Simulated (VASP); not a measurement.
Method: G0W0 on PBE orbitals, VASP's PBE PAW potentials (set 64) (plane waves; VASP 6.6.1).

Input for VASP

**KPOINTS**
```
Regular mesh
0
G
7 7 7
```

**POSCAR**
```
BN
1
    0.0000000000     1.8130000000     1.8130000000
    1.8130000000     0.0000000000     1.8130000000
    1.8130000000     1.8130000000     0.0000000000
B N
1 1
Direct
  0.0000000000   0.0000000000   0.0000000000
  0.7500000000   0.7500000000   0.7500000000
```

INCAR:
```
NBANDS = 88
SIGMA = 0.01   # width (eV)
PREC = Normal
SYSTEM = BN
LWAVE = .FALSE.
NELMGW = 1
ALGO = EVGW0
ISMEAR = 0   # Gaussian
LCHARG = .FALSE.
NOMEGA = 64
GGA = PE
LASPH = .TRUE.   # aspherical one-centre terms
ENCUT = 500   # plane-wave cut-off (eV)
ENCUTGW = 170
NBANDSGW = 12
LSPECTRALGW = .TRUE.
LREAL = .FALSE.   # projection in real space or not
```

POTCAR, in this order: B_GW N_GW_new (PBE.64 set). Program: vasp_std. Read from the step before: WAVECAR, WAVEDER.

Question: What will the output report for the number of irreducible k-points (NKPTS), largest plane-wave count, number of space-group operations, FFT grid (NGX, NGY, NGZ)?

Answer: 
```yaml
number of irreducible k-points (NKPTS): 20
largest_plane_wave_count: 310
number_of_space_group_operations: 24
FFT grid (NGX, NGY, NGZ): 14 × 14 × 14
```

The structure comes from a computed database's BN entry (F-43m); how it stands against other phases isn't given here. The cell was not relaxed at this level.
